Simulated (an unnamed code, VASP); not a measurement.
# Ga7P7H18 (GaP wire along [111], 14 atoms a period, H-terminated): VASP beside the unnamed code

Aim: how closely do two programs agree when they are given the same cell, functional and k mesh? The cell is taken from a series of runs on this material, whose earlier steps may have relaxed, scaled, displaced or heated it; both programs get it as it stands.

Method: plane waves, with VASP 6.6.1 beside it; PBE, in the unnamed code.

### 1. Set-up

The cell holds 32 atoms: 7 Ga, 7 P and 18 H. Its edges and angles: a = 13.276 Å, b = 14.137 Å, c = 9.520 Å, α = 90.0°, β = 90.0°, γ = 90.0°. Vacuum lies along a and b. The structure's axis is c.

### 2. The unnamed code: single point, PBE

The unnamed code runs on its PAW soft_1 files.

With cell and atoms fixed, the geometry can't cause a difference; cores, projectors, grids and the points listed under the comparison can.

The input, input.yaml:

```yaml
crystal:
  lattice:
    - [13.276, 0.0, 0.0]
    - [0.0, 14.137, 0.0]
    - [0.0, 0.0, 9.5204657925]
  atoms:
    - { symbol: Ga, position: [0.346529213, 0.421718441, 0.988586679] }
    - { symbol: Ga, position: [0.50001083, 0.671423248, 0.988574977] }
    - { symbol: P, position: [0.359279315, 0.428695832, 0.243925806] }
    - { symbol: P, position: [0.50001083, 0.657639564, 0.243903072] }
    - { symbol: P, position: [0.640742345, 0.428695832, 0.243925806] }
    - { symbol: H, position: [0.249253495, 0.640903856, 0.285053559] }
    - { symbol: H, position: [0.50001083, 0.233102255, 0.28513891] }
    - { symbol: H, position: [0.750768165, 0.640903856, 0.285053559] }
    - { symbol: H, position: [0.273771372, 0.382336102, 0.302423053] }
    - { symbol: H, position: [0.50001083, 0.750378169, 0.302335061] }
    - { symbol: H, position: [0.726250288, 0.382336102, 0.302423053] }
    - { symbol: Ga, position: [0.348248405, 0.58731783, 0.322802974] }
    - { symbol: Ga, position: [0.50001083, 0.340436775, 0.32285075] }
    - { symbol: Ga, position: [0.651773255, 0.58731783, 0.322802974] }
    - { symbol: P, position: [0.361104287, 0.580358231, 0.578042335] }
    - { symbol: P, position: [0.50001083, 0.354401598, 0.578060096] }
    - { symbol: P, position: [0.638917373, 0.580358231, 0.578042335] }
    - { symbol: H, position: [0.27259857, 0.540837739, 0.637944093] }
    - { symbol: H, position: [0.353298155, 0.672115518, 0.637884304] }
    - { symbol: H, position: [0.419305936, 0.30218009, 0.637943732] }
    - { symbol: H, position: [0.580715724, 0.30218009, 0.637943732] }
    - { symbol: H, position: [0.646723505, 0.672115518, 0.637884304] }
    - { symbol: H, position: [0.72742309, 0.540837739, 0.637944093] }
    - { symbol: Ga, position: [0.50001083, 0.505051309, 0.694510456] }
    - { symbol: P, position: [0.50001083, 0.504952592, 0.936097936] }
    - { symbol: H, position: [0.253440543, 0.483135963, 0.944208833] }
    - { symbol: H, position: [0.356692927, 0.315263895, 0.944347285] }
    - { symbol: H, position: [0.396777678, 0.716332115, 0.944192372] }
    - { symbol: H, position: [0.603243982, 0.716332115, 0.944192372] }
    - { symbol: H, position: [0.643328733, 0.315263895, 0.944347285] }
    - { symbol: H, position: [0.746581117, 0.483135963, 0.944208833] }
    - { symbol: Ga, position: [0.653492447, 0.421718441, 0.988586679] }
kpoints:
  mp_grid: { grid: [1, 1, 9] }
  band_path: { path: ["Γ", Z], npoints: 90 }
scf:
  occupations: { method: fermi_dirac, width: 0.05 }
hamiltonian:
  xc: pbe
  pseudopotentials: { kind: paw, paw: { folder: soft_1 } }
output:
  dos: { e_range: [-5, 4] }
  write_potential: true
  write_density: true
  volumetric_format: npy
```

Started as:

```sh
dft run input.yaml --threads 4 --pin off --max-ram 16384MiB --backend cpu --events-out ev --progress --plain --runs-dir out
```

Numbers of over 12 decimals in the logs are rounded to 6 here.

What it wrote:

```text
Engine: dft, aarch64-unknown-linux-gnu
Pseudopotentials: kind: paw
Pseudopotential: Ga, paw, valence charge 13, recommended cutoff 420 eV (normal), soft_1/Ga.paw
Pseudopotential: P, paw, valence charge 5, recommended cutoff 420 eV (normal), soft_1/P.paw
Pseudopotential: H, paw, valence charge 1, recommended cutoff 420 eV (normal), soft_1/H.paw
Functional definition: PBE
  parameter kappa = 0.804
  parameter beta = 0.066725
  exchange = pbe_x(kappa = kappa, mu = beta*pi^2/3)
  correlation = pbe_c(beta = beta)
Crystal: 32 atoms, lattice volume = 1786.828 Å³
Basis set: ecut = 420 eV, 34953 PW (Γ)
Bands: 104, of which v1, the nominal top of the filled ones, is band 72 counted from 1 (71 counted from 0)
Symmetry: 2 space group operations
Space group: Pm (ITA 6), of the structure as read, at distance tolerance 1.2e-4 Å
k-points: 5 of 9 (time reversal used)
Non-local potential: Ga, projectors of the file, l = 0: 2, l = 1: 2, l = 2: 3, l = 3: 1
Non-local potential: P, projectors of the file, l = 0: 2, l = 1: 2, l = 2: 1
Non-local potential: H, projectors of the file, l = 0: 2, l = 1: 1
PAW form: soft (Blöchl's): semilocal exchange-correlation on the pseudo side does not see the compensation charge
PAW one-centre angular grid: Ga, 590 points (default); XC on 64 Gauss nodes
PAW one-centre angular grid: P, 110 points (default); XC on 64 Gauss nodes
PAW one-centre angular grid: H, 110 points (default); XC on 64 Gauss nodes
Initial density: superposition of atomic densities (neutral atoms: chi_scale 0, normalization atom)
Initial wavefunctions: pseudopotential atomic-orbital guess
Functional: x = pbe(κ = 0.804, μ = 0.219515), c = pbe(β = 0.066725)
SCF iter   1: F=—  HF=-32064.516242 eV  |F-HF|=—  |Δ(HF+E_count)|=         —  Δρ=3.39e-2  dr2=1.94e1  ethr=3.10e-3  ⟨swp⟩=9.2  Hψ=2831  notcnv=0  defer=31
preconditioner: auto → Resta (q_TF=auto, 1.793 Å⁻¹)  ε∞=1.6  [insulator: Δε(μ)=3.986 eV  Ē_g=14.002 eV  σ=0.050 eV  W_gap=1.00  n_scr=170 (ndim 8)  ℏωp=10.5 eV  f_vac=0.637  D(μ)=0.00/eV (n_scr^D=0)  ε∞_Penn≈1.6  vacuum switching on, ρ_ref=1.4e-2 e/Å³]
SCF iter   2: F=—  HF=-32059.061890 eV  |F-HF|=—  |Δ(HF+E_count)|=    5.45e0  Δρ=1.47e-2  dr2=3.27e0  ethr=3.10e-3  ⟨swp⟩=3.8  Hψ=1005  notcnv=0  defer=133
SCF iter   3: F=—  HF=-32058.300392 eV  |F-HF|=—  |Δ(HF+E_count)|=   7.61e-1  Δρ=3.45e-3  dr2=4.14e-1  ethr=2.27e-3  ⟨swp⟩=3.6  Hψ=812  notcnv=0  defer=133
SCF iter   4: F=—  HF=-32058.137425 eV  |F-HF|=—  |Δ(HF+E_count)|=   1.63e-1  Δρ=1.29e-3  dr2=1.86e-2  ethr=2.88e-4  ⟨swp⟩=4.2  Hψ=1047  notcnv=0  defer=129
SCF iter   5: F=—  HF=-32058.139038 eV  |F-HF|=—  |Δ(HF+E_count)|=   1.61e-3  Δρ=3.71e-4  dr2=1.63e-3  ethr=1.29e-5  ⟨swp⟩=2.0  Hψ=751  notcnv=0  defer=129
SCF iter   6: F=—  HF=-32058.139656 eV  |F-HF|=—  |Δ(HF+E_count)|=   6.18e-4  Δρ=1.04e-4  dr2=2.58e-4  ethr=1.13e-6  ⟨swp⟩=2.0  Hψ=751  notcnv=0  defer=129
SCF iter   7: F=—  HF=-32058.139692 eV  |F-HF|=—  |Δ(HF+E_count)|=   3.62e-5  Δρ=3.29e-5  dr2=2.02e-5  ethr=1.79e-7  ⟨swp⟩=2.0  Hψ=751  notcnv=0  defer=129
SCF iter   8: F=—  HF=-32058.139808 eV  |F-HF|=—  |Δ(HF+E_count)|=   1.16e-4  Δρ=1.24e-5  dr2=2.26e-6  ethr=1.40e-8  ⟨swp⟩=2.0  Hψ=855  notcnv=0  defer=129
SCF iter   9: F=—  HF=-32058.139810 eV  |F-HF|=—  |Δ(HF+E_count)|=   2.08e-6  Δρ=3.83e-6  dr2=3.17e-7  ethr=1.57e-9  ⟨swp⟩=2.0  Hψ=726  notcnv=0  defer=129
SCF iter  10: F=-32058.139811 eV  HF=-32058.139811 eV  |F-HF|=1.74e-8  |Δ(HF+E_count)|=   3.49e-7  Δρ=1.03e-6  dr2=2.36e-8  ethr=6.94e-11  ⟨swp⟩=18.4  Hψ=3578  notcnv=0
SCF 1 converged in 10 iterations: F = -32058.139811 eV  dr2 = 2.36e-8
  greatest PAW one-centre occupation: 0.995 electrons in one spin orbital (limit 2), on the Ga atom at site 23 (counted from 0), in its partial waves of l = 2
NSCF: frozen V_eff on 91 k-points
WARN: The output density's exchange-correlation potential varies sharply where the density is thin. Do not read a vacuum level from v_tot or v_xc, or from such a field of the output density. On a cell that repeats whose density bears no net charge and no dipole along the vacuum's axis use v_es (v_loc + v_h of the components); under efield.dipole_correction with no amplitude use v_es + v_field, which holds any externa [...]
SCF converged after 10 iterations
Free energy (F): -32058.139811 eV
Harris-Foulkes:  -32058.139811 eV  (|F-HF|=1.74e-8)
Internal energy: -32058.139811 eV  (E = F + TS)
E sigma→0 (E₀):  -32058.139811 eV
Fermi energy:    -2.061232 eV
--- Per-component energies (eV) ---
  E_band       = -1769.519666
  E_kinetic    = 1494.322679
  E_local      = -41777.689176  (includes V_loc(G=0)·N_el)
  E_nonlocal   = -411.912937
  E_hartree    = 21430.306908
  E_xc         = -1106.498943
  E_vxc        = -1014.961946  (∫ρ·V_xc dr)
  E_paw        = -17859.866030  (= ΣΔE_a)
  E_vpaw       = -2919.883930  (= ΣTr[D̂ρ^β])
  E_aug_tail   = -0.018745  (compensation charges beyond the density's cutoff)
  E_ewald      = 6173.216435
  E_smearing   = -0.000000  (= −TS)
  E_closure    = -0.000000  (closes the sum)
  Σ components = -32058.139811   (vs F -32058.139811, Δ=0.00e0)
--- Band table (eV; the first three rows and the last of 5) ---
  k-point 0: bands = [... 68 lower, -4.4648, -4.0228, -4.0225, -3.8976, -0.0548, -0.0018, -0.0010, 0.3003, ... 28 higher]
  k-point 1: bands = [... 68 lower, -4.4585, -4.0210, -4.0208, -3.9323, -0.0798, -0.0336, -0.0317, 0.3663, ... 28 higher]
  k-point 2: bands = [... 68 lower, -4.4426, -4.0356, -4.0161, -4.0158, -0.1358, -0.0657, -0.0629, 0.4206, ... 28 higher]
  k-point 4: bands = [... 68 lower, -4.3861, -4.3859, -4.0045, -4.0043, -0.2226, -0.0389, -0.0356, 0.1116, ... 28 higher]
```

Run time: 7.4 min. Hardware: 4 threads of Arm Neoverse V1, shared host; peak memory 9.2 GiB.

### 3. VASP: single point, PBE

The same cell, functional, mesh and smearing now go to VASP, with its own data sets.

Lines of VASP's logs that name or quote its potential files are left out.

The input, INCAR:

```
SYSTEM = Ga7P7H18
PREC = Accurate
ENCUT = 400
EDIFF = 1E-06
NELM = 120
ISMEAR = -1
SIGMA = 0.05
LREAL = Auto
ALGO = Normal
GGA = PE
NBANDS = 96
LORBIT = 11
LWAVE = .FALSE.
LCHARG = .FALSE.
ISIF = 2
LASPH = .TRUE.
GGA_COMPAT = .FALSE.
EFERMI = MIDGAP
KPAR = 4
```

The input, POSCAR:

```
Ga7P7H18
1.0
   13.2760000000      0.0000000000      0.0000000000
    0.0000000000     14.1370000000      0.0000000000
    0.0000000000      0.0000000000      9.5204657925
Ga P H
7 7 18
Direct
    0.3465292130      0.4217184410      0.9885866790
    0.5000108300      0.6714232480      0.9885749770
    0.3482484050      0.5873178300      0.3228029740
    0.5000108300      0.3404367750      0.3228507500
    0.6517732550      0.5873178300      0.3228029740
    0.5000108300      0.5050513090      0.6945104560
    0.6534924470      0.4217184410      0.9885866790
    0.3592793150      0.4286958320      0.2439258060
    0.5000108300      0.6576395640      0.2439030720
    0.6407423450      0.4286958320      0.2439258060
    0.3611042870      0.5803582310      0.5780423350
    0.5000108300      0.3544015980      0.5780600960
    0.6389173730      0.5803582310      0.5780423350
    0.5000108300      0.5049525920      0.9360979360
    0.2492534950      0.6409038560      0.2850535590
    0.5000108300      0.2331022550      0.2851389100
    0.7507681650      0.6409038560      0.2850535590
    0.2737713720      0.3823361020      0.3024230530
    0.5000108300      0.7503781690      0.3023350610
    0.7262502880      0.3823361020      0.3024230530
    0.2725985700      0.5408377390      0.6379440930
    0.3532981550      0.6721155180      0.6378843040
    0.4193059360      0.3021800900      0.6379437320
    0.5807157240      0.3021800900      0.6379437320
    0.6467235050      0.6721155180      0.6378843040
    0.7274230900      0.5408377390      0.6379440930
    0.2534405430      0.4831359630      0.9442088330
    0.3566929270      0.3152638950      0.9443472850
    0.3967776780      0.7163321150      0.9441923720
    0.6032439820      0.7163321150      0.9441923720
    0.6433287330      0.3152638950      0.9443472850
    0.7465811170      0.4831359630      0.9442088330
```

The input, KPOINTS:

```
Automatic mesh
0
Gamma
1 1 9
0 0 0
```

The projector-augmented-wave data sets are Ga_d, P and H (PBE family, release 64).

Started as:

```sh
mpirun -np 4 vasp_std
```

What it wrote:

```text
[banner, memory and clock lines left out]
running    4 mpi-ranks, on    1 nodes
[...]
LDA part: xc-table for (Slater+PW92), standard interpolation
 POSCAR, INCAR and KPOINTS ok, starting setup
[...]
entering main loop
       N       E                     dE             d eps       ncg     rms          rms(c)
DAV:   1     0.851709760005E+03    0.85171E+03   -0.49803E+04  1176   0.100E+03
DAV:   2    -0.109348559952E+02   -0.86264E+03   -0.83465E+03  1360   0.254E+02
DAV:   3    -0.119654056559E+03   -0.10872E+03   -0.10811E+03  1128   0.962E+01
DAV:   4    -0.126973357577E+03   -0.73193E+01   -0.73005E+01  1384   0.292E+01
[...]
DAV:  23    -0.120322828588E+03   -0.11120E-04   -0.66601E-07   832   0.675E-03    0.818E-04
DAV:  24    -0.120322837086E+03   -0.84973E-05   -0.11287E-06   872   0.369E-03    0.548E-04
DAV:  25    -0.120322838067E+03   -0.98124E-06   -0.11081E-07   832   0.190E-03
   1 F= -.12032284E+03 E0= -.12032284E+03  d E =-.185469E-15
```

OUTCAR, selected parts (step 3):

```text
  Total       -1.4017140     -1.4549899     -1.3427314      0.0000000      0.0096957      0.0000000
  in kB       -1.2568611     -1.3046315     -1.2039738      0.0000000      0.0086938      0.0000000
  external PRESSURE =      -1.2551555 kB  Pullay stress =       0.0000000 kB

 POSITION                                       TOTAL-FORCE (eV/Angst)
 -----------------------------------------------------------------------------------
      4.60052      5.96183      9.41181        -0.008195     -0.004561     -0.013195
      6.63814      9.49191      9.41169         0.000000      0.008554     -0.012551
      4.62335      8.30291      3.07323        -0.012990      0.008330     -0.011592
      6.63814      4.81275      3.07369         0.000000     -0.015140     -0.011476
      8.65294      8.30291      3.07323         0.012990      0.008330     -0.011592
      6.63814      7.13991      6.61206         0.000000     -0.000269      0.021579
      8.67577      5.96183      9.41181         0.008195     -0.004561     -0.013195
      4.76979      6.06047      2.32229        -0.012698     -0.006874      0.004011
      6.63814      9.29705      2.32207         0.000000      0.014403      0.003561
      8.50650      6.06047      2.32229         0.012698     -0.006874      0.004011
      4.79402      8.20452      5.50323        -0.009323      0.004633      0.015552
      6.63814      5.01018      5.50340         0.000000     -0.010282      0.015055
      8.48227      8.20452      5.50323         0.009323      0.004633      0.015552
      6.63814      7.13851      8.91209         0.000000      0.000426     -0.017334
[...]
-----------------------------------------------------------------------------------
    total drift:                                0.000002     -0.000611     -0.002267

  FREE ENERGIE OF THE ION-ELECTRON SYSTEM (eV)
  ---------------------------------------------------
  free  energy   TOTEN  =      -120.3228380668 eV

  energy  without entropy=     -120.3228380668  energy(sigma->0) =     -120.32283807

[... 3 further parts left out ...]
[key lines of the parts left out:]
E-fermi :  -2.4730
```

### 4. Differences

Known differences besides the potentials themselves: the cutoff is 420 eV in the unnamed code and 400 eV in VASP (PREC = Accurate, projectors in real space). Total energies have different zeros and are not compared.

Both answers:

| quantity | unnamed code | VASP | difference |
| --- | --- | --- | --- |
| gap on the k mesh (eV) | 3.675 | 3.678 | -0.003 |

A gap on the mesh is an upper bound, since the band edges may lie between its points.

### 5. Results

```
difference in gap on the k mesh (single point, PBE) : -0.0034 eV
```

What this shows: The difference in gap on the k mesh is -0.0034 eV (single point, PBE), within the 0.08 eV picked in this series as the mark of a large difference. How closely two codes agree says nothing of how well the functional describes the real material.

[Lines on the potential files, build, host, timing and source positions are cut from VASP's logs without a mark.]

[Logs are printed without paths, hosts, clocks, repeated set-up lines and the standing remarks that a program may print on its own settings, such as how far it seeks lower states.]

[Hosts, paths, dates, database ids (printed as entryN), source tags and the programs' standing remarks are cut or masked in the printed files.]

[VASP runs that did not converge can be left out without a line of their own.]
